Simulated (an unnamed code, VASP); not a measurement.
# Cross-check of InGe2 between VASP and the unnamed code, part 2 of 2

Wanted: the spread between two codes on one cell, functional and k mesh. The cell is generated by rule, not measured, and may not be a known phase. Of the first pair: The two relaxations start from unlike cells of this crystal (the structure described is the unnamed code's start), so only their ends are compared.

VASP 6.6.1 and the unnamed code.

So far: Starting point; VASP: relaxation of cell and atoms, PBE, pair 1; the unnamed code: relaxation of cell and atoms, PBE, pair 1; Comparison.

### 5. VASP: relaxation of cell and atoms, PBE, pair 2

Level of this step: PBE; plane waves and PAW (In_d, Ge_d); invented cell (VASP).

The relaxed volume is the usual yardstick between codes: in a stiff, nearly cubic crystal its relative difference is about their pressure difference at one cell divided by the bulk modulus. Its start cell is another than that of the pair before, and may be another structure of the material.

INCAR reads:

```
SYSTEM = InGe2
PREC = Accurate
ENCUT = 500
EDIFF = 1E-07
NELM = 120
ISMEAR = 1
SIGMA = 0.2
LREAL = .FALSE.
ALGO = Normal
GGA = PE
NBANDS = 26
LORBIT = 11
LWAVE = .FALSE.
LCHARG = .FALSE.
ISIF = 3
IBRION = 2
NSW = 80
EDIFFG = -0.005
LASPH = .TRUE.
GGA_COMPAT = .FALSE.
NELMIN = 4
KPAR = 2
```

POSCAR reads:

```
InGe2
1.0
    4.0048100000      0.0000000000      0.0000000000
   -2.0024050000      3.4682670000      0.0000000000
    0.0000000000      0.0000000000      5.1327750000
In Ge
1 2
Direct
    0.0000000000      0.0000000000      0.0000000000
    0.3333333333      0.6666666667      0.3945448612
    0.6666666667      0.3333333333      0.6054551388
```

KPOINTS reads:

```
Automatic mesh
0
Gamma
12 12 8
0 0 0
```

The projector-augmented-wave data sets are In_d and Ge_d (PBE family, release 64).

The run is started by

```bash
$ mpirun -np 2 vasp_std
```

Numbers of over 12 decimals in the logs are rounded to 6 here.

What it wrote:

```text
[... set-up lines as in an earlier step ...]
 entering main loop
       N       E                     dE             d eps       ncg     rms          rms(c)
DAV:   1     0.325171450280E+03    0.32517E+03   -0.20301E+04  7292   0.360E+03
DAV:   2     0.371640322254E+02   -0.28801E+03   -0.28380E+03  6836   0.648E+02
DAV:   3    -0.935670570998E+01   -0.46521E+02   -0.46047E+02  7770   0.192E+02
DAV:   4    -0.113650314485E+02   -0.20083E+01   -0.19930E+01  8006   0.453E+01
[...]
DAV:  12    -0.112170827865E+02    0.34558E-05   -0.22393E-05  8744   0.348E-02    0.398E-03
DAV:  13    -0.112170828289E+02   -0.42352E-07   -0.14353E-06  7284   0.956E-03    0.121E-03
DAV:  14    -0.112170828438E+02   -0.14959E-07   -0.53289E-08  4238   0.237E-03
   1 F= -.11217083E+02 E0= -.11216989E+02  d E =-.112171E+02
[...]
2 F= -.11217098E+02 E0= -.11217011E+02  d E =-.156193E-04
[...]
3 F= -.11217099E+02 E0= -.11217011E+02  d E =-.158084E-04
[...]
4 F= -.11217108E+02 E0= -.11217025E+02  d E =-.903637E-05
[...]
5 F= -.11217111E+02 E0= -.11217031E+02  d E =-.122153E-04
[...]
reached required accuracy - stopping structural energy minimisation
```

Parts of OUTCAR (step 5):

```text
  Total        0.0046424      0.0046424      0.0066252      0.0000000      0.0000000      0.0000000
  in kB        0.1043560      0.1043559      0.1489267      0.0000000      0.0000000      0.0000000
  external PRESSURE =       0.1192129 kB  Pullay stress =       0.0000000 kB

 POSITION                                       TOTAL-FORCE (eV/Angst)
 -----------------------------------------------------------------------------------
      0.00000      0.00000      0.00000         0.000000      0.000000      0.000000
     -0.00000      2.31198      2.02638        -0.000000      0.000000      0.004167
      2.00223      1.15599      3.10601         0.000000     -0.000000     -0.004167
 -----------------------------------------------------------------------------------
    total drift:                                0.000000      0.000000     -0.000000

  FREE ENERGIE OF THE ION-ELECTRON SYSTEM (eV)
  ---------------------------------------------------
  free  energy   TOTEN  =       -11.2171108676 eV

  energy  without entropy=      -11.2168712680  energy(sigma->0) =      -11.21703100

[... 1 part as in an earlier step ...]

[... 3 further parts left out ...]
[key lines of the parts left out:]
E-fermi :   5.7360
```

The run keeps the 12 symmetry operations of its start, so it cannot find a distortion of lower symmetry.

### 6. The unnamed code: relaxation of cell and atoms, PBE, pair 2

The same cell, functional, mesh and smearing now go to the unnamed code, which takes its cutoff from its data sets.

The cell is taken from a series of runs on this material, whose earlier steps may have relaxed, scaled, displaced or heated it; both programs get it as it stands.

input.yaml reads:

```yaml
crystal:
  lattice:
    - [4.0048097967, 0.0, 0.0]
    - [-2.0024048983, 3.4682670212, 0.0]
    - [0.0, 0.0, 5.1327753193]
  atoms:
    - { symbol: In, position: [0.0, 0.0, 0.0] }
    - { symbol: Ge, position: [0.3333333333, 0.6666666667, 0.3945449319] }
    - { symbol: Ge, position: [0.6666666667, 0.3333333333, 0.6054550681] }
kpoints:
  mp_grid: { grid: [12, 12, 8] }
hamiltonian:
  xc: pbe
  pseudopotentials: { kind: nc }
scf:
  occupations: { method: methfessel_paxton, width: 0.2 }
output:
  forces: true
  stress: true
  eigenvalues: true
relax:
  adjacent_minimum: "off"
  f_tol: 0.001
  max_steps: 60
  cell: { stress_tol: 0.01 }
```

The run is started by

```bash
$ dft run input.yaml --threads 8 --pin off --max-ram 14336MiB --backend cpu --events-out ev --progress --plain --runs-dir out
```

What it wrote:

```text
[...]
Crystal: 3 atoms, lattice volume = 71.293 Å³
Basis set: ecut = 1061.244064 eV, 5631 PW (Γ), exchange–correlation on 90×90×120 points (8 copies of the dense FFT grid, shifted against one another)
Bands: 25, of which v1, the nominal top of the filled ones, is band 21 counted from 1 (20 counted from 0)
Symmetry: 12 space group operations
[...]
k-points: 131 of 1152
[...]
--- Relaxed structure (3 steps of the walk, 3 accepted, 1 SCFs on fresh bases) ---
[...]
cell:  # Å, volume = 71.4088 Å³
    - [4.007940, -2.8890238792351347e-11, 4.3245237880460903e-19]
    - [-2.003970, 3.470978, -3.243392841036822e-19]
    - [5.542537622003268e-19, -1.599992794075209e-19, 5.133087]
  atoms:
    - { symbol: In, position: [0, 0, 0] }
    - { symbol: Ge, position: [0.333333, 0.666667, 0.395023] }
    - { symbol: Ge, position: [0.666667, 0.333333, 0.604977] }
[key lines of the parts left out:]
SCF converged after 6 iterations
Free energy (F): -6668.396386 eV
Fermi energy:    9.724226 eV
P = ⅓ Tr σ = 0.0012 GPa (0.012 kbar)
```

Wall time 18 s (8 threads of Arm Neoverse V2, shared host); peak memory 1 GiB.

### 7. Side by side

The two programs side by side:

```
                                         quantity  unnamed  VASP  difference
                                      volume (Å³)   71.41  71.28     +0.19 %
edge a after relaxation, in the typed setting (Å)   4.008  4.005     +0.08 %
edge c after relaxation, in the typed setting (Å)   5.133  5.132     +0.01 %
```

### 8. VASP: relaxation of cell and atoms, PBE, pair 3

The relaxed volume is the usual yardstick between codes: in a stiff, nearly cubic crystal its relative difference is about their pressure difference at one cell divided by the bulk modulus. Its start cell is another than that of the pair before, and may be another structure of the material.

INCAR, as its differences from that of step 5:

```diff
@@ -5,4 +5,4 @@
 NELM = 120
-ISMEAR = 1
-SIGMA = 0.2
+ISMEAR = 0
+SIGMA = 0.1
 LREAL = .FALSE.
```

POSCAR reads:

```
InGe2
1.0
    4.4701107182      0.0000040379      0.0000000000
   -2.2350588930      3.8712279071      0.0000000000
    0.0000000000      0.0000000000      4.2177317165
In Ge
1 2
Direct
    0.0000000000      0.0000000000      0.0000000000
    0.3333333333      0.6666666667      0.5000000000
    0.6666666667      0.3333333333      0.5000000000
```

KPOINTS reads:

```
Automatic mesh
0
Gamma
12 12 10
0 0 0
```

The run is started by

```bash
$ mpirun -np 2 vasp_std
```

What it wrote:

```text
[... set-up lines as in an earlier step ...]
 entering main loop
       N       E                     dE             d eps       ncg     rms          rms(c)
DAV:   1     0.327115515110E+03    0.32712E+03   -0.20330E+04  6200   0.358E+03
DAV:   2     0.379899409978E+02   -0.28913E+03   -0.28497E+03  5936   0.636E+02
DAV:   3    -0.890020277409E+01   -0.46890E+02   -0.46423E+02  6848   0.192E+02
DAV:   4    -0.109013016976E+02   -0.20011E+01   -0.19945E+01  6980   0.454E+01
[...]
DAV:  11    -0.108164849634E+02   -0.66280E-06   -0.98897E-06  7830   0.414E-02    0.287E-03
DAV:  12    -0.108164847844E+02    0.17897E-06   -0.19998E-06  7412   0.105E-02    0.183E-03
DAV:  13    -0.108164848759E+02   -0.91470E-07   -0.20777E-07  4916   0.470E-03
   1 F= -.10816485E+02 E0= -.10813912E+02  d E =-.108165E+02
[...]
N       E                     dE             d eps       ncg     rms          rms(c)
DAV:   1    -0.108165996701E+02   -0.11489E-03   -0.21771E-03  7332   0.688E-01    0.628E-02
DAV:   2    -0.108165113385E+02    0.88332E-04   -0.18284E-04  7322   0.211E-01    0.302E-02
DAV:   3    -0.108164877811E+02    0.23557E-04   -0.55020E-05  7364   0.104E-01    0.101E-02
DAV:   4    -0.108164876082E+02    0.17289E-06   -0.66250E-06  7026   0.337E-02    0.234E-03
DAV:   5    -0.108164877013E+02   -0.93127E-07   -0.55572E-07  6068   0.887E-03
   2 F= -.10816488E+02 E0= -.10813910E+02  d E =-.282544E-05
 trial-energy change:   -0.000003  1 .order   -0.000004   -0.000008   -0.000000
 step:   1.0194(harm=  1.0194)  dis= 0.00000  next Energy=   -10.816489 (dE=-0.389E-05)
 reached required accuracy - stopping structural energy minimisation
```

From OUTCAR (step 8):

```text
  Total        0.0129626      0.0129626     -0.0046992     -0.0000000     -0.0000000     -0.0000000
  in kB        0.2846769      0.2846770     -0.1032019     -0.0000000     -0.0000000     -0.0000000
  external PRESSURE =       0.1553840 kB  Pullay stress =       0.0000000 kB

 POSITION                                       TOTAL-FORCE (eV/Angst)
 -----------------------------------------------------------------------------------
      4.46986      0.00000     -0.00000         0.000000      0.000000      0.000000
     -0.00000      2.58067      2.10815        -0.000000     -0.000000     -0.000000
      2.23493      1.29034      2.10815         0.000000      0.000000      0.000000
 -----------------------------------------------------------------------------------
    total drift:                                0.000000      0.000000     -0.000000

  FREE ENERGIE OF THE ION-ELECTRON SYSTEM (eV)
  ---------------------------------------------------
  free  energy   TOTEN  =       -10.8164877013 eV

  energy  without entropy=      -10.8113327242  energy(sigma->0) =      -10.81391021

[... 1 part as in an earlier step ...]

[... 3 further parts left out ...]
[key lines of the parts left out:]
E-fermi :   5.7089
```

### 9. The unnamed code: relaxation of cell and atoms, PBE, pair 3

Its own start cell and the same functional, mesh and smearing now go to the unnamed code, which takes its cutoff from its data sets.

The two relaxations start from unlike cells of this crystal, so only their ends are compared.

input.yaml reads:

```yaml
crystal:
  lattice:
    - [4.427731015, 3.6746e-06, 0.0]
    - [-2.2138686898, 3.8345257028, 0.0]
    - [0.0, 0.0, 4.3576651572]
  atoms:
    - { symbol: In, position: [0.0, 0.0, 0.0] }
    - { symbol: Ge, position: [0.3333333333, 0.6666666667, 0.5] }
    - { symbol: Ge, position: [0.6666666667, 0.3333333333, 0.5] }
kpoints:
  mp_grid: { grid: [12, 12, 10] }
hamiltonian:
  xc: pbe
  pseudopotentials: { kind: nc }
scf:
  occupations: { method: gaussian, width: 0.1 }
output:
  forces: true
  stress: true
  eigenvalues: true
  write_density: true
  write_potential: true
  elf: true
  volumetric_format: npy
relax:
  adjacent_minimum: "off"
  f_tol: 0.005
  max_steps: 80
  cell: { stress_tol: 0.05 }
```

The run is started by

```bash
$ dft run input.yaml --threads 8 --pin off --max-ram 14336MiB --backend cpu --events-out ev --progress --plain --runs-dir out
```

What it wrote:

```text
[...]
Crystal: 3 atoms, lattice volume = 73.986 Å³
Basis set: ecut = 1061.244064 eV, 5825 PW (Γ), exchange–correlation on 96×96×96 points (8 copies of the dense FFT grid, shifted against one another)
Bands: 25, of which v1, the nominal top of the filled ones, is band 21 counted from 1 (20 counted from 0)
Symmetry: 24 space group operations
[...]
k-points: 114 of 1440
[...]
k-point 113: bands = [... 17 lower, 4.8569, 5.6069, 6.9603, 6.9603, 12.8073, 12.8073, 13.0664, 15.8083]
--- Relaxed structure (4 steps of the walk, 4 accepted, 1 SCFs on fresh bases) ---
[...]
cell:  # Å, volume = 73.0753 Å³
    - [4.472993, 3.7121645947706872e-6, 0]
    - [-2.236499, 3.873723, 0]
    - [0, 0, 4.217387]
  atoms:
    - { symbol: In, position: [0, 0, 0] }
    - { symbol: Ge, position: [0.333333, 0.666667, 0.5] }
    - { symbol: Ge, position: [0.666667, 0.333333, 0.5] }
[key lines of the parts left out:]
SCF converged after 5 iterations
Free energy (F): -6667.997620 eV
Fermi energy:    9.607675 eV
P = ⅓ Tr σ = -0.0235 GPa (-0.235 kbar)
```

Elapsed: 23 s, on 8 threads of Arm Neoverse V2, shared host; peak memory 0.99 GiB.

### 10. Comparison

Compared:

```
                                         quantity  unnamed  VASP  difference
                                      volume (Å³)   73.08  72.95     +0.17 %
edge a after relaxation, in the typed setting (Å)   4.473  4.470     +0.07 %
edge c after relaxation, in the typed setting (Å)   4.217  4.216     +0.03 %
```

### 11. Results

- difference in edge c after relaxation, in the typed setting (relaxation of cell and atoms, PBE, pair 1): -0.71 %
- difference in volume (relaxation of cell and atoms, PBE, pair 2): 0.19 %
- difference in volume (relaxation of cell and atoms, PBE, pair 3): 0.17 %

**Reading.** The difference in edge c after relaxation, in the typed setting is -0.71 % (relaxation of cell and atoms, PBE, pair 1), within the 1.2 % picked in this series as the mark of a large difference, as far as the stopping tolerances let one tell. 2 further pairs of this series are not shown here. Such differences can come from data sets, numerical settings and the points named under the comparisons, not from the functional's error against experiment.

[Lines on the potential files, build, host, timing and source positions are cut from VASP's logs without a mark.]

[Logs are printed without paths, hosts, clocks, repeated set-up lines and the standing remarks that a program may print on its own settings, such as how far it seeks lower states.]

[Hosts, paths, dates, database ids (printed as entryN), source tags and the programs' standing remarks are cut or masked in the printed files.]

[VASP runs that did not converge can be left out without a line of their own.]
